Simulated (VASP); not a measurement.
# InBrCl₂: training a force field on the fly

InBrCl₂, molecule in box, 4 atoms in the cell. PBE, machine-learned force field trained on the fly; PAW potentials Cl, In, Br (PBE set).

## Input

INCAR.step1:
```
SYSTEM = InBrCl2
PREC = Normal ; ENCUT = 260
EDIFF = 1E-5 ; LREAL = .FALSE.
ALGO = Fast ; NELMIN = 4
NELM = 100 ; ISYM = 0
ISMEAR = 0 ; SIGMA = 0.05
LWAVE = .FALSE. ; LCHARG = .FALSE.
IBRION = 0 ; ISIF = 2
TEBEG = 300 ; POTIM = 0.7
RANDOM_SEED = 189275 0 0 ; MDALGO = 1
ANDERSEN_PROB = 0.1 ; NSW = 160
ML_LMLFF = .TRUE. ; ML_MODE = train
ML_CTIFOR = 1E-6 ; ML_WTSIF = 1E-10
ML_NMDINT = 1 ; ML_ICRITERIA = 0
```

INCAR.step2:
```
SYSTEM = InBrCl2
PREC = Normal ; ENCUT = 260
EDIFF = 1E-5 ; LREAL = .FALSE.
ALGO = Fast ; NELMIN = 4
NELM = 100 ; ISYM = 0
ISMEAR = 0 ; SIGMA = 0.05
LWAVE = .FALSE. ; LCHARG = .FALSE.
IBRION = 0 ; ISIF = 2
TEBEG = 180 ; POTIM = 0.7
RANDOM_SEED = 214140 0 0 ; MDALGO = 3
LANGEVIN_GAMMA = 10 10 10 ; NSW = 2500
TEEND = 375 ; ML_LMLFF = .TRUE.
ML_MODE = train ; ML_CTIFOR = 0.02
ML_WTSIF = 1E-10 ; ML_NMDINT = 2
```

INCAR.step3:
```
SYSTEM = InBrCl2
PREC = Normal ; ENCUT = 260
EDIFF = 1E-5 ; LREAL = .FALSE.
ALGO = Fast ; NELMIN = 4
NELM = 100 ; ISYM = 0
ISMEAR = 0 ; SIGMA = 0.05
LWAVE = .FALSE. ; LCHARG = .FALSE.
ML_LMLFF = .TRUE. ; ML_MODE = refit
ML_WTSIF = 1E-10
```

INCAR.step4:
```
SYSTEM = InBrCl2
PREC = Normal ; ENCUT = 260
ISYM = 0 ; ISMEAR = 0
SIGMA = 0.05 ; LWAVE = .FALSE.
LCHARG = .FALSE. ; ML_LMLFF = .TRUE.
ML_MODE = run ; NWRITE = 2
IBRION = -1 ; NSW = 0
```

INCAR.step5:
```
SYSTEM = InBrCl2
PREC = Normal ; ENCUT = 260
EDIFF = 1E-5 ; LREAL = .FALSE.
ALGO = Fast ; NELMIN = 4
NELM = 100 ; ISYM = 0
ISMEAR = 0 ; SIGMA = 0.05
LWAVE = .FALSE. ; LCHARG = .FALSE.
```

INCAR.step6:
```
SYSTEM = InBrCl2
PREC = Normal ; ENCUT = 260
ISYM = 0 ; ISMEAR = 0
SIGMA = 0.05 ; LWAVE = .FALSE.
LCHARG = .FALSE. ; ML_LMLFF = .TRUE.
ML_MODE = run ; NWRITE = 0
IBRION = 2 ; NSW = 300
EDIFFG = -2E-4 ; ISIF = 2
```

INCAR.step9, as INCAR.step6 but for:
```
- IBRION = 2
- NSW = 300
- EDIFFG = -2E-4
- ISIF = 2
+ IBRION = 5
+ NFREE = 2
+ POTIM = 0.01
+ NSW = 1
```

KPOINTS:
```
k-points
0
Gamma
  1 1 1
```

POSCAR.step1:
```
InBrCl2
1.0
   10.0000000000      0.0000000000      0.0000000000
    0.0000000000      9.0000000000      0.0000000000
    0.0000000000      0.0000000000      9.0000000000
Cl In Br
2 1 1
Direct
    0.3040600000      0.3441277700      0.6442722200
    0.6959400000      0.3899277700      0.6111166600
    0.4850600000      0.4608833300      0.5393166600
    0.4540200000      0.6558722300      0.3557277800
```

Commands (each step's output is kept before the next begins):
```
cat potpaw_PBE.64/Cl/POTCAR potpaw_PBE.64/In/POTCAR potpaw_PBE.64/Br/POTCAR > POTCAR
cp INCAR.step1 INCAR
cp POSCAR.step1 POSCAR
mpirun -np 4 vasp_gam > vasp.out
cp ML_ABN ../ML_AB
cp CONTCAR POSCAR
cp ../ML_AB ML_AB
cp INCAR.step2 INCAR
mpirun -np 4 vasp_gam > vasp.out
cp ML_ABN ../ML_AB
cp CONTCAR POSCAR
cp ../ML_AB ML_AB
cp INCAR.step3 INCAR
mpirun -np 4 vasp_gam > vasp.out
cp ML_FFN ../ML_FF
cp ../ML_FF ML_FF
rm ML_AB
cp INCAR.step4 INCAR
mpirun -np 4 vasp_gam > vasp.out
cp INCAR.step5 INCAR
mpirun -np 4 vasp_gam > vasp.out
cp INCAR.step6 INCAR
cp POSCAR.step1 POSCAR
mpirun -np 4 vasp_gam > vasp.out
cp CONTCAR ../POSCAR.min
cp CONTCAR POSCAR
cp INCAR.step5 INCAR
mpirun -np 4 vasp_gam > vasp.out
cp INCAR.step4 INCAR
mpirun -np 4 vasp_gam > vasp.out
cp INCAR.step9 INCAR
mpirun -np 4 vasp_gam > vasp.out
# HESSEMAT: energy, positions and Cartesian Hessian from this step
cp HESSEMAT ../HESSEMAT
```

## Result

- Force error of the fit (eV/Å): 0.003
- Energy error of the fit (eV/atom): 0.0000
- DFT steps: 175

The training runs are MD at 180 to 375 K, 1.9 ps in all.

Between the last frame of the training run and the structure relaxed on the force field, the force field gives 0.095 eV and DFT 0.102 eV.

ML_LOGFILE.step1:
```
# STATUS This line describes the overall status of each step.
# STATUS
# STATUS nstep ..... MD time step or input structure counter
# STATUS state ..... One-word description of step action
# STATUS             - "accurate"  (1) : Errors are low, force field is used
# STATUS             - "threshold" (2) : Errors exceeded threshold, structure is sampled from ab initio
# STATUS             - "learning"  (3) : Stored configurations are used for training force field
# STATUS             - "critical"  (4) : Errors are high, ab initio sampling and learning is enforced
# STATUS             - "predict"   (5) : Force field is used in prediction mode only, no error checking
# STATUS             - "predfast"  (6) : Prediction mode only, no error checking, no error estimates
# STATUS             - "interval"  (7) : Errors exceeded threshold, but too close to last sampling (ML_NMDINT)
# STATUS is ........ Integer representation of above one-word description (integer in parenthesis)
# STATUS doabin .... Perform ab initio calculation (T/F)
# STATUS iff ....... Force field available (T/F, False after startup hints to possible convergence problems)
[... 34 lines left out ...]
BEEF                  157   1.93198344E-06   1.19948617E-03   5.79131718E-04   1.00000000E-06   5.29947518E-02   2.58839175E-02
BEEF                  158   1.92178535E-06   1.17746003E-03   5.67091470E-04   1.00000000E-06   5.28790112E-02   2.57409744E-02
BEEF                  159   1.86995719E-06   1.14648804E-03   5.50245025E-04   1.00000000E-06   5.26704104E-02   2.55836153E-02
BEEF                  160   1.78724089E-06   1.09964039E-03   5.27123394E-04   1.00000000E-06   5.18632858E-02   2.51808384E-02
ERR                   157   2.79393771E-05   3.89926865E-03   1.03625203E+00
ERR                   158   2.83343449E-05   3.83752333E-03   1.03824292E+00
ERR                   159   2.89359458E-05   3.78609486E-03   1.03999980E+00
ERR                   160   2.90386497E-05   3.73369023E-03   1.04254571E+00
```

ML_LOGFILE.step2:
```
# STATUS This line describes the overall status of each step.
# STATUS
# STATUS nstep ..... MD time step or input structure counter
# STATUS state ..... One-word description of step action
# STATUS             - "accurate"  (1) : Errors are low, force field is used
# STATUS             - "threshold" (2) : Errors exceeded threshold, structure is sampled from ab initio
# STATUS             - "learning"  (3) : Stored configurations are used for training force field
# STATUS             - "critical"  (4) : Errors are high, ab initio sampling and learning is enforced
# STATUS             - "predict"   (5) : Force field is used in prediction mode only, no error checking
# STATUS             - "predfast"  (6) : Prediction mode only, no error checking, no error estimates
# STATUS             - "interval"  (7) : Errors exceeded threshold, but too close to last sampling (ML_NMDINT)
# STATUS is ........ Integer representation of above one-word description (integer in parenthesis)
# STATUS doabin .... Perform ab initio calculation (T/F)
# STATUS iff ....... Force field available (T/F, False after startup hints to possible convergence problems)
[... 34 lines left out ...]
BEEF                 2497   1.11871804E-04   1.56005072E-02   7.51765297E-03   2.00000000E-02   8.59625562E-02   4.51509536E-02
BEEF                 2498   1.11980003E-04   1.55655001E-02   7.50742736E-03   2.00000000E-02   8.59830243E-02   4.51109368E-02
BEEF                 2499   1.12016662E-04   1.55233897E-02   7.49419824E-03   2.00000000E-02   8.59032690E-02   4.50240471E-02
BEEF                 2500   1.12196410E-04   1.55157655E-02   7.49560981E-03   2.00000000E-02   8.59796760E-02   4.50028155E-02
ERR                     0   2.90296449E-05   3.73077785E-03   1.04331059E+00
ERR                  1091   4.62965119E-05   4.64585916E-03   1.07001577E+00
ERR                  1178   5.81370454E-05   4.82011558E-03   1.07486389E+00
ERR                  1475   5.61002847E-05   4.51712550E-03   1.08438009E+00
```

ML_LOGFILE.step3:
```
# STATUS This line describes the overall status of each step.
# STATUS
# STATUS nstep ..... MD time step or input structure counter
# STATUS state ..... One-word description of step action
# STATUS             - "accurate"  (1) : Errors are low, force field is used
# STATUS             - "threshold" (2) : Errors exceeded threshold, structure is sampled from ab initio
# STATUS             - "learning"  (3) : Stored configurations are used for training force field
# STATUS             - "critical"  (4) : Errors are high, ab initio sampling and learning is enforced
# STATUS             - "predict"   (5) : Force field is used in prediction mode only, no error checking
# STATUS             - "predfast"  (6) : Prediction mode only, no error checking, no error estimates
# STATUS             - "interval"  (7) : Errors exceeded threshold, but too close to last sampling (ML_NMDINT)
# STATUS is ........ Integer representation of above one-word description (integer in parenthesis)
# STATUS doabin .... Perform ab initio calculation (T/F)
# STATUS iff ....... Force field available (T/F, False after startup hints to possible convergence problems)
[... 20 lines left out ...]
# BEEF bee_ave_stress ... Bayesian error estimate of stresses (average) (kB)
# BEEF              nstep       bee_energy    bee_max_force    bee_ave_force        threshold   bee_max_stress   bee_ave_stress
# BEEF                  2                3                4                5                6                7                8
# SPRSC This line shows the results of sparsification regarding the number
# SPRSC of reference structures and local reference configurations.
# SPRSC
STATUS                  0  learning  3      T      F         0         0
STATUS                  1  accurate  1      F      T         1         1
SPRSC                   0       175       175 Cl        34        34 In        21        21 Br        18        18
ERR                     0   3.46284580E-05   2.51529516E-03   1.05464278E+00
```

VASP 6.6.1 took 81 s on 4 cores (Intel Xeon 6975P-C (Granite Rapids)), a shared host.
